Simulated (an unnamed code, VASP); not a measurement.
**Cross-check of AsP between VASP and the unnamed code**

Wanted: the spread between two codes on one cell, functional and k mesh. Of the first pair: The structure shown is the start of the unnamed-code relaxation below; VASP solves that cell, so the two are compared at the walk's first step.

Method: plane waves, with VASP 6.6.1 beside it; PBE with D3(BJ), in the unnamed code.

## 1. The starting structure

The cell holds 4 atoms: 2 P and 2 As. Cell: a = 3.440 Å, b = 3.440 Å, c = 39.100 Å, α = 90.0°, β = 90.0°, γ = 120.0°. Vacuum lies along c.

Coordinates:

```cif
data_structure
_symmetry_space_group_name_H-M 'P 1'
_symmetry_Int_Tables_number 1
_cell_length_a 3.4400
_cell_length_b 3.4400
_cell_length_c 39.1000
_cell_angle_alpha 90.000
_cell_angle_beta 90.000
_cell_angle_gamma 120.000
_cell_volume 400.70
loop_
_atom_site_label
_atom_site_type_symbol
_atom_site_fract_x
_atom_site_fract_y
_atom_site_fract_z
_atom_site_occupancy
P1 P 0.33333 0.66667 0.45780 1
P2 P 0.00000 0.00000 0.57596 1
As3 As 0.66667 0.33333 0.42404 1
As4 As 0.66667 0.33333 0.54220 1
```

## 2. The unnamed code: relaxation, PBE with D3(BJ)

The unnamed code runs on its default PAW (the set named soft_2) files.

The two programs are compared at the cell with which this relaxation starts, whose forces are those of its first step.

The input, input.yaml:

```yaml
crystal:
  lattice:
    - [3.44, 0.0, 0.0]
    - [-1.72, 2.979127389, 0.0]
    - [0.0, 0.0, 39.1]
  atoms:
    - { symbol: P, position: [0.3333333333, 0.6666666667, 0.4578005116] }
    - { symbol: As, position: [0.6666666667, 0.3333333333, 0.4240409208] }
    - { symbol: P, position: [0.0, 0.0, 0.5759590792] }
    - { symbol: As, position: [0.6666666667, 0.3333333333, 0.5421994884] }
  periodic: [true, true, false]
kpoints:
  mp_grid: { grid: [9, 9, 1] }
hamiltonian:
  xc: pbe
  dispersion: d3bj
scf:
  occupations: { method: fermi_dirac, width: 0.02 }
relax:
  f_tol: 0.01
  max_steps: 100
  cell: {}
```

The run is started by

```console
dft run input.yaml --threads 4 --pin off --max-ram 17510MiB --backend cpu --events-out ev --progress --plain --runs-dir out
```

Numbers of over 12 decimals in the logs are rounded to 6 here.

Output:

```text
Engine: dft, aarch64-unknown-linux-gnu
Pseudopotentials: kind: paw
Pseudopotential: P, paw, valence charge 5, recommended cutoff 420 eV (normal), P.paw
Pseudopotential: As, paw, valence charge 15, recommended cutoff 420 eV (normal), As.paw
Functional definition: PBE
  parameter kappa = 0.804
  parameter beta = 0.066725
  exchange = pbe_x(kappa = kappa, mu = beta*pi^2/3)
  correlation = pbe_c(beta = beta)
Crystal: 4 atoms, lattice volume = 400.705 Å³
Basis set: ecut = 420 eV, 7799 PW (Γ), exchange–correlation on 48×48×540 points (8 copies of the dense FFT grid, shifted against one another)
Bands: 24, of which v1, the nominal top of the filled ones, is band 20 counted from 1 (19 counted from 0)
Symmetry: 6 space group operations
Space group: P3m1 (ITA 156), of the structure as read, at distance tolerance 7.4e-5 Å
k-points: 12 of 81 (time reversal used)
Non-local potential: P, projectors of the file, l = 0: 2, l = 1: 2, l = 2: 2
Non-local potential: As, projectors of the file, l = 0: 2, l = 1: 2, l = 2: 3, l = 3: 1
PAW form: soft (Blöchl's): semilocal exchange-correlation on the pseudo side does not see the compensation charge
PAW one-centre angular grid: P, 110 points (default); XC on 64 Gauss nodes
PAW one-centre angular grid: As, 590 points (default); XC on 64 Gauss nodes
Initial density: superposition of atomic densities (neutral atoms: chi_scale 0, normalization atom), corrected by the library's trained network
Initial wavefunctions: pseudopotential atomic-orbital guess
Functional: x = pbe(κ = 0.804, μ = 0.219515), c = pbe(β = 0.066725)
SCF iter   1: F=—  HF=-11224.471047 eV  |F-HF|=—  |Δ(HF+E_count)|=         —  Δρ=1.11e-3  dr2=1.02e-1  ethr=1.77e-3  ⟨swp⟩=11.8  Hψ=1895  notcnv=0
preconditioner: auto → Resta (q_TF=auto, 1.858 Å⁻¹)  ε∞=2.0  [insulator: Δε(μ)=1.092 eV  Ē_g=8.510 eV  σ=0.020 eV  W_gap=1.00  n_scr=22 (ndim 8)  ℏωp=8.3 eV  f_vac=0.744  D(μ)=0.00/eV (n_scr^D=0)  ε∞_Penn≈2.0  vacuum switching on, ρ_ref=5.3e-3 e/Å³]
SCF iter   2: F=—  HF=-11224.474901 eV  |F-HF|=—  |Δ(HF+E_count)|=   3.85e-3  Δρ=2.07e-3  dr2=1.67e-1  ethr=2.56e-4  ⟨swp⟩=4.1  Hψ=612  notcnv=0
SCF iter   3: F=—  HF=-11224.457638 eV  |F-HF|=—  |Δ(HF+E_count)|=   1.73e-2  Δρ=5.99e-4  dr2=3.12e-3  ethr=2.56e-4  ⟨swp⟩=3.2  Hψ=457  notcnv=0
SCF iter   4: F=—  HF=-11224.457365 eV  |F-HF|=—  |Δ(HF+E_count)|=   2.73e-4  Δρ=2.24e-4  dr2=6.66e-4  ethr=7.79e-6  ⟨swp⟩=2.9  Hψ=597  notcnv=0
SCF iter   5: F=—  HF=-11224.457468 eV  |F-HF|=—  |Δ(HF+E_count)|=   1.03e-4  Δρ=1.69e-4  dr2=4.27e-4  ethr=1.67e-6  ⟨swp⟩=2.6  Hψ=448  notcnv=0
SCF iter   6: F=—  HF=-11224.457457 eV  |F-HF|=—  |Δ(HF+E_count)|=   1.14e-5  Δρ=8.34e-5  dr2=5.55e-5  ethr=1.07e-6  ⟨swp⟩=2.0  Hψ=326  notcnv=0
SCF iter   7: F=—  HF=-11224.457433 eV  |F-HF|=—  |Δ(HF+E_count)|=   2.32e-5  Δρ=2.48e-5  dr2=6.32e-6  ethr=1.39e-7  ⟨swp⟩=2.2  Hψ=403  notcnv=0
SCF iter   8: F=—  HF=-11224.457435 eV  |F-HF|=—  |Δ(HF+E_count)|=   1.59e-6  Δρ=4.84e-6  dr2=1.14e-7  ethr=1.58e-8  ⟨swp⟩=2.7  Hψ=464  notcnv=0
SCF iter   9: F=-11224.457435 eV  HF=-11224.457435 eV  |F-HF|=3.34e-8  |Δ(HF+E_count)|=   9.51e-8  Δρ=1.45e-6  dr2=3.23e-8  ethr=2.50e-10  ⟨swp⟩=6.5  Hψ=1282  notcnv=0
SCF 1 converged in 9 iterations: F = -11224.457435 eV  dr2 = 3.23e-8
  greatest PAW one-centre occupation: 0.999 electrons in one spin orbital (limit 2), on the As atom at site 3 (counted from 0), in its partial waves of l = 2
relax step   1: F+E_penalty+E_count = -11224.45743499 eV  Δ(F+E_penalty+E_count) = +0.000e0 eV  max|allowed force component| = 4.641e-2 eV/Å  Δτ_max = 0.0000 Å  P = -0.569 N/m  Ω = 400.705 Å³  fix = [c, alpha, beta]  reactions: c +0.000 N/m  (9 SCF iters, dr2 threshold 1.00e-7 eV, accepted)
[...]
relax step   3: F+E_penalty+E_count = -11224.47636605 eV  Δ(F+E_penalty+E_count) = -2.111e-3 eV  max|allowed force component| = 3.333e-2 eV/Å  Δτ_max = 0.0293 Å  P = +0.141 N/m  Ω = 400.033 Å³  energy of the carried Pulay correction = +1.804e-5 eV  fix = [c, alpha, beta]  reactions: c +0.000 N/m  (7 SCF iters, dr2 threshold 4.00e-7 eV, accepted)
[...]
relax step   4: F+E_penalty+E_count = -11224.47644937 eV  Δ(F+E_penalty+E_count) = -8.333e-5 eV  max|allowed force component| = 1.120e-2 eV/Å  Δτ_max = 0.0053 Å  P = +0.049 N/m  Ω = 400.297 Å³  energy of the carried Pulay correction = +1.095e-5 eV  fix = [c, alpha, beta]  reactions: c +0.000 N/m  (6 SCF iters, dr2 threshold 6.94e-8 eV, accepted)
[...]
relax step   5: F+E_penalty+E_count = -11224.47646283 eV  Δ(F+E_penalty+E_count) = -1.346e-5 eV  max|allowed force component| = 5.492e-4 eV/Å  Δτ_max = 0.0030 Å  P = +0.002 N/m  Ω = 400.539 Å³  energy of the carried Pulay correction = +4.459e-6 eV  fix = [c, alpha, beta]  reactions: c +0.000 N/m  (7 SCF iters, dr2 threshold 7.83e-9 eV, accepted)
[...]
relax step   6: F+E_penalty+E_count = -11224.47646041 eV  Δ(F+E_penalty+E_count) = +2.426e-6 eV  max|allowed force component| = 5.465e-4 eV/Å  Δτ_max = 0.0000 Å  P = +0.002 N/m  Ω = 400.539 Å³  fix = [c, alpha, beta]  reactions: c +0.000 N/m  stress off target by 1.89e-3 N/m on what of the cell is left free  SCF on the basis re-selected at this cell (its energy is not comparable with the rows above)  (9 SCF iters)
basis re-selected at this cell: Δ(F+E_penalty+E_count) = +2.426e-6 eV, ΔP = +0.000 N/m vs the last step (what re-selecting the basis moved, of the pressure what is left beyond the Pulay correction that the steps carried, after the strain that the cell walked since its last selection, with what the two solves' SCF thresholds leave and, on support functions, any second-order correction that the steps lacked; it is no m [...]
SCF converged after 9 iterations
Free energy (F): -11224.476460 eV
Harris-Foulkes:  -11224.476460 eV  (|F-HF|=8.91e-11)
Internal energy: -11224.476460 eV  (E = F + TS)
E sigma→0 (E₀):  -11224.476460 eV
Entropy (-TS):   -0.000000 eV (-0.000 meV/atom)
Fermi energy:    -4.624116 eV
--- Per-component energies (eV) ---
  E_band       = -1035.498455
  E_kinetic    = 342.930174
  E_local      = -106016.934595  (includes V_loc(G=0)·N_el)
  E_nonlocal   = -1272.756822
  E_hartree    = 52869.362516
  E_xc         = -279.764934
  E_vxc        = -277.658104  (∫ρ·V_xc dr)
  E_paw        = -4808.312070  (= ΣΔE_a)
  E_vpaw       = 450.195789  (= ΣTr[D̂ρ^β])
  E_aug_tail   = 0.000023  (compensation charges beyond the density's cutoff)
  E_ewald      = 47942.126211
  E_disp       = -1.126963  (pairwise vdW)
  E_smearing   = -0.000000  (= −TS)
  E_closure    = -0.000000  (closes the sum)
  Σ components = -11224.476460   (vs F -11224.476460, Δ=0.00e0)
--- Forces (eV/Å), atoms counted from 1 ---
  atom   1  P      0.00000000     0.00000000     0.00030823
  atom   2  As     0.00000000     0.00000000     0.00022599
  atom   3  P      0.00000000     0.00000000     0.00001232
  atom   4  As     0.00000000    -0.00000000    -0.00054653
  max |Σ_I F_I| component: 6.02e-10 eV/Å
--- 2D stress c σ (N/m, compression-positive) ---
        0.001889       0.000000       0.000000
        0.000000       0.001889       0.000000
        0.000000       0.000000       0.000000
  P = ½ c Tr σ = 0.0019 N/m
--- Relaxed structure (5 steps of the walk, 5 accepted, 1 SCFs on fresh bases) ---
  F+E_penalty+E_count = -11224.47646041 eV   max|allowed force component| = 5.465e-4 eV/Å   (the final SCF, on the basis selected at the relaxed cell)
  cell:  # Å, volume = 400.5386 Å³
    - [3.439287, 0, 0]
    - [-1.719644, 2.978510, 0]
    - [0, 0, 39.1]
  atoms:
    - { symbol: P, position: [0.333333, 0.666667, 0.463089] }
    - { symbol: As, position: [0.666667, 0.333333, 0.429332] }
    - { symbol: P, position: [-2.3129646347434483e-17, -1.8503717076008884e-17, 0.570615] }
    - { symbol: As, position: [0.666667, 0.333333, 0.536964] }
```

The job ended after 13 s (4 threads of Arm Neoverse V2, shared host; peak memory 0.63 GiB).

Reading the cycles: dr2 is the Hartree energy of the density residual (eV), the measure of convergence; HF is the Harris–Foulkes estimate of the energy, which meets the free energy F at convergence.

## 3. VASP: single point, PBE with D3(BJ), start cell, pair 1

The same cell, functional, mesh and smearing now go to VASP, with its own data sets.

Lines of VASP's logs that name or quote its potential files are left out.

The input, INCAR:

```
SYSTEM = AsP
PREC = Accurate
ENCUT = 400
EDIFF = 1E-06
NELM = 120
ISMEAR = -1
SIGMA = 0.02
LREAL = .FALSE.
ALGO = Normal
GGA = PE
IVDW = 12
NBANDS = 16
LORBIT = 11
LWAVE = .FALSE.
LCHARG = .FALSE.
ISIF = 2
LDIPOL = .TRUE.
IDIPOL = 3
DIPOL = 0.5 0.5 0.5
LVHAR = .TRUE.
LASPH = .TRUE.
GGA_COMPAT = .FALSE.
EFERMI = MIDGAP
NELMDL = -8
```

The input, POSCAR:

```
AsP
1.0
    3.4400000000      0.0000000000      0.0000000000
   -1.7200000000      2.9791270000      0.0000000000
    0.0000000000      0.0000000000     39.1000000000
P As
2 2
Direct
    0.3333333893      0.6666667786      0.4578005115
    0.0000000560      0.0000001119      0.5759590793
    0.6666667226      0.3333334453      0.4240409207
    0.6666667226      0.3333334453      0.5421994885
```

The input, KPOINTS:

```
Automatic mesh
0
Gamma
9 9 1
0 0 0
```

The projector-augmented-wave data sets are P and As (PBE family, release 64).

The run is started by

```console
mpirun -np 1 vasp_std
```

Output:

```text
[banner, memory and clock lines left out]
running    1 mpi-ranks, on    1 nodes
 distrk:  each k-point on    1 cores,    1 groups
 distr:  one band on    1 cores,    1 groups

 POSCAR found type information on POSCAR P As
 POSCAR found :  2 types and       4 ions
 LDA part: xc-table for (Slater+PW92), standard interpolation
 POSCAR, INCAR and KPOINTS ok, starting setup
 FFT: planning ... GRIDC
 FFT: planning ... GRID_SOFT
 FFT: planning ... GRID
 WAVECAR not read
 entering main loop
       N       E                     dE             d eps       ncg     rms          rms(c)
DAV:   1     0.125526779959E+03    0.12553E+03   -0.51983E+03   384   0.687E+02
DAV:   2    -0.530542684981E+01   -0.13083E+03   -0.12124E+03   592   0.137E+02
DAV:   3    -0.197557755855E+02   -0.14450E+02   -0.14395E+02   536   0.569E+01
DAV:   4    -0.200459696801E+02   -0.29019E+00   -0.28944E+00   552   0.102E+01
DAV:   5    -0.200533451208E+02   -0.73754E-02   -0.73738E-02   536   0.155E+00
DAV:   6    -0.200535826239E+02   -0.23750E-03   -0.23750E-03   560   0.265E-01
DAV:   7    -0.200535930204E+02   -0.10397E-04   -0.10397E-04   552   0.499E-02
DAV:   8    -0.200535936957E+02   -0.67531E-06   -0.67513E-06   512   0.110E-02    0.693E+00
DAV:   9    -0.198936025484E+02    0.15999E+00   -0.35335E-01   488   0.415E+00    0.426E+00
DAV:  10    -0.198595651637E+02    0.34037E-01   -0.28525E-01   472   0.314E+00    0.638E-01
DAV:  11    -0.198521519736E+02    0.74132E-02   -0.61309E-02   488   0.161E+00    0.242E-01
DAV:  12    -0.198520873863E+02    0.64587E-04   -0.66018E-03   536   0.453E-01    0.158E-01
DAV:  13    -0.198521388776E+02   -0.51491E-04   -0.13829E-03   488   0.203E-01    0.512E-02
DAV:  14    -0.198521188104E+02    0.20067E-04   -0.20768E-04   512   0.916E-02    0.319E-02
[...]
DAV:  18    -0.198522167891E+02   -0.14337E-04   -0.10054E-06   424   0.453E-03    0.309E-03
DAV:  19    -0.198522449687E+02   -0.28180E-04   -0.34340E-06   408   0.545E-03    0.128E-03
DAV:  20    -0.198522591981E+02   -0.14229E-04   -0.15624E-06   424   0.330E-03    0.947E-04
DAV:  21    -0.198522672150E+02   -0.80168E-05   -0.15927E-07   360   0.140E-03    0.582E-04
DAV:  22    -0.198522744860E+02   -0.72710E-05   -0.12106E-07   368   0.952E-04    0.443E-04
DAV:  23    -0.198522782940E+02   -0.38080E-05   -0.54044E-08   344   0.674E-04    0.338E-04
DAV:  24    -0.198522797235E+02   -0.14295E-05   -0.51761E-08   352   0.459E-04    0.147E-04
DAV:  25    -0.198522804983E+02   -0.77487E-06   -0.10960E-08   296   0.302E-04
   1 F= -.20913214E+02 E0= -.20913214E+02  d E =-.372190E-11
```

Hardware: 1 MPI rank of Intel Xeon Platinum 8259CL at 2.50GHz (Skylake/Cascade Lake), shared host.

(Part 1 of 2 ends here.)

[Lines on the potential files, build, host, timing and source positions are cut from VASP's logs without a mark.]

[Logs are printed without paths, hosts, clocks, repeated set-up lines and the standing remarks that a program may print on its own settings, such as how far it seeks lower states.]

[Hosts, paths, dates, database ids (printed as entryN), source tags and the programs' standing remarks are cut or masked in the printed files.]

[VASP runs that did not converge can be left out without a line of their own.]
